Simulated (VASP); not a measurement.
# SrMgSO: band offset of MgS and SrO

SrMgSO, interface, 32 atoms in the cell. PBE, superlattice band alignment; PAW potentials Mg, O, S, Sr_sv (PBE set).

Materials: MgS, SrO; Interface: (001); Units of each material: 4.

## Input

INCAR.step1:
```
ALGO = Normal ; EDIFF = 1E-7
EDIFFG = -0.005 ; ENCUT = 500
IBRION = 2 ; ISIF = 3
ISMEAR = 0 ; KPAR = 4
LASPH = T ; LCHARG = F
LREAL = F ; LWAVE = F
NELM = 100 ; NSW = 30
PREC = Accurate ; SIGMA = 0.05
```

INCAR.step2, as INCAR.step1 but for:
```
- EDIFF = 1E-7
- EDIFFG = -0.005
- IBRION = 2
- ISIF = 3
- NSW = 30
+ EDIFF = 1E-6
+ LVHAR = T
```

INCAR.step3, as INCAR.step2 but for:
```
- ENCUT = 500
- LVHAR = T
+ EDIFFG = -0.01
+ ENCUT = 600
+ IBRION = 2
+ ISIF = 3
+ LATTICE_CONSTRAINTS = .FALSE. .FALSE. .TRUE.
+ NSW = 30
```

INCAR.step5:
```
AEXX = 0.25 ; ALGO = Normal
EDIFF = 1E-5 ; ENCUT = 500
GGA = PE ; HFSCREEN = 0.2
ISMEAR = 0 ; KPAR = 4
LASPH = T ; LCHARG = F
LHFCALC = T ; LREAL = F
LVHAR = T ; LWAVE = F
NELM = 100 ; PREC = Accurate
PRECFOCK = Fast ; SIGMA = 0.05
```

INCAR.step7:
```
ALGO = Normal ; EDIFF = 1E-6
EDIFFG = -0.04 ; ENCUT = 500
IBRION = 2 ; ISIF = 2
ISMEAR = 0 ; KPAR = 4
LASPH = T ; LCHARG = F
LREAL = F ; LVHAR = T
LWAVE = F ; NCORE = 2
NELM = 100 ; NSW = 50
POTIM = 0.3 ; PREC = Accurate
SIGMA = 0.05
```

KPOINTS.step1:
```
k-points
0
Gamma
  7 7 7
```

KPOINTS.step2:
```
k-points
0
Gamma
  6 6 4
```

KPOINTS.step7:
```
k-points
0
Gamma
  6 6 1
```

POSCAR.step1:
```
MgS
1.0
    0.0000000000      2.6016500000      2.6016500000
    2.6016500000      0.0000000000      2.6016500000
    2.6016500000      2.6016500000      0.0000000000
S Mg
1 1
Direct
    0.5000000000      0.5000000000      0.5000000000
    0.0000000000      0.0000000000      0.0000000000
```

POSCAR.step2:
```
MgS
1.0
    3.6930899193      0.0000000000      0.0000000000
    0.0000000000      3.6930899193      0.0000000000
    0.0000000000      0.0000000000      5.2228178510
S Mg
2 2
Direct
    0.5000000000      0.5000000000      0.0000000000
    0.0000000000      0.0000000000      0.5000000000
    0.0000000000      0.0000000000      0.0000000000
    0.5000000000      0.5000000000      0.5000000000
```

POSCAR.step3:
```
SrO
1.0
    3.6930899193      0.0000000000      0.0000000000
    0.0000000000      3.6930899193      0.0000000000
    0.0000000000      0.0000000000      4.9568126041
O Sr
2 2
Direct
    0.5000000000      0.5000000000      0.0000000000
    0.0000000000      0.0000000000      0.5000000000
    0.0000000000      0.0000000000      0.0000000000
    0.5000000000      0.5000000000      0.5000000000
```

POSCAR.step4:
```
SrO
1.0
    3.6930899193      0.0000000000      0.0000000000
    0.0000000000      3.6930899193      0.0000000000
    0.0000000000      0.0000000000      5.1929159689
O Sr
2 2
Direct
    0.5000000000      0.5000000000      0.0000000000
    0.0000000000      0.0000000000      0.5000000000
    0.0000000000      0.0000000000      0.0000000000
    0.5000000000      0.5000000000      0.5000000000
```

POSCAR.step7:
```
SrMgSO
1.0
    3.6930899193      0.0000000000      0.0000000000
    0.0000000000      3.6930899193      0.0000000000
    0.0000000000      0.0000000000     41.6629352796
S Mg O Sr
8 8 8 8
Direct
    0.5000000000      0.5000000000      0.0000000000
    0.0000000000      0.0000000000      0.0626794270
    0.5000000000      0.5000000000      0.1253588550
    0.0000000000      0.0000000000      0.1880382820
    0.5000000000      0.5000000000      0.2507177090
    0.0000000000      0.0000000000      0.3133971370
    0.5000000000      0.5000000000      0.3760765640
    0.0000000000      0.0000000000      0.4387559920
    0.0000000000      0.0000000000      0.0000000000
    0.5000000000      0.5000000000      0.0626794270
    0.0000000000      0.0000000000      0.1253588550
    0.5000000000      0.5000000000      0.1880382820
    0.0000000000      0.0000000000      0.2507177090
    0.5000000000      0.5000000000      0.3133971370
    0.0000000000      0.0000000000      0.3760765640
    0.5000000000      0.5000000000      0.4387559920
    0.5000000000      0.5000000000      0.5014354190
    0.0000000000      0.0000000000      0.5637559920
    0.5000000000      0.5000000000      0.6260765640
    0.0000000000      0.0000000000      0.6883971370
    0.5000000000      0.5000000000      0.7507177090
    0.0000000000      0.0000000000      0.8130382820
    0.5000000000      0.5000000000      0.8753588550
    0.0000000000      0.0000000000      0.9376794270
    0.0000000000      0.0000000000      0.5014354190
    0.5000000000      0.5000000000      0.5637559920
    0.0000000000      0.0000000000      0.6260765640
    0.5000000000      0.5000000000      0.6883971370
    0.0000000000      0.0000000000      0.7507177090
    0.5000000000      0.5000000000      0.8130382820
    0.0000000000      0.0000000000      0.8753588550
    0.5000000000      0.5000000000      0.9376794270
```

Commands (each step's output is kept before the next begins):
```
cat potpaw_PBE.64/S/POTCAR potpaw_PBE.64/Mg/POTCAR > POTCAR
cp INCAR.step1 INCAR
cp KPOINTS.step1 KPOINTS
cp POSCAR.step1 POSCAR
mpirun -np 8 vasp_std > vasp.out
rm WAVECAR CHG
cp INCAR.step2 INCAR
cp KPOINTS.step2 KPOINTS
cp POSCAR.step2 POSCAR
mpirun -np 8 vasp_std > vasp.out
cat potpaw_PBE.64/O/POTCAR potpaw_PBE.64/Sr_sv/POTCAR > POTCAR
rm WAVECAR CHG
cp INCAR.step3 INCAR
cp POSCAR.step3 POSCAR
mpirun -np 8 vasp_std > vasp.out
rm WAVECAR CHG
cp INCAR.step2 INCAR
cp POSCAR.step4 POSCAR
mpirun -np 8 vasp_std > vasp.out
cat potpaw_PBE.64/S/POTCAR potpaw_PBE.64/Mg/POTCAR > POTCAR
rm WAVECAR CHG
cp INCAR.step5 INCAR
cp POSCAR.step2 POSCAR
mpirun -np 8 vasp_std > vasp.out
cat potpaw_PBE.64/O/POTCAR potpaw_PBE.64/Sr_sv/POTCAR > POTCAR
rm WAVECAR CHG
cp POSCAR.step4 POSCAR
mpirun -np 8 vasp_std > vasp.out
cat potpaw_PBE.64/S/POTCAR potpaw_PBE.64/Mg/POTCAR potpaw_PBE.64/O/POTCAR potpaw_PBE.64/Sr_sv/POTCAR > POTCAR
rm WAVECAR CHG
cp INCAR.step7 INCAR
cp KPOINTS.step7 KPOINTS
cp POSCAR.step7 POSCAR
mpirun -np 8 vasp_std > vasp.out
```

## Result

- Valence offset, second less first (eV): -1.50
- Conduction offset, second less first (eV): -0.99
- Valence offset by core potentials (eV): -1.50
- Valence offset with HSE06 edges (eV): -1.89
- Conduction offset with HSE06 edges (eV): -0.89
- Type: II
- Second's layer height over the first's: 0.994

MgS and SrO:

| Quantity | MgS | SrO |
|---|---|---|
| Gap (eV) | 2.75 | 3.26 |
| Gap under HSE06 (eV) | 3.74 | 4.75 |

Limits: the second material is strained onto the first one's lattice, and spin-orbit coupling is left out.

VASP 6.6.1 took 2805 s on 8 cores (Intel Xeon Platinum 8259CL @ 2.50GHz (Skylake/Cascade Lake)), a shared host.
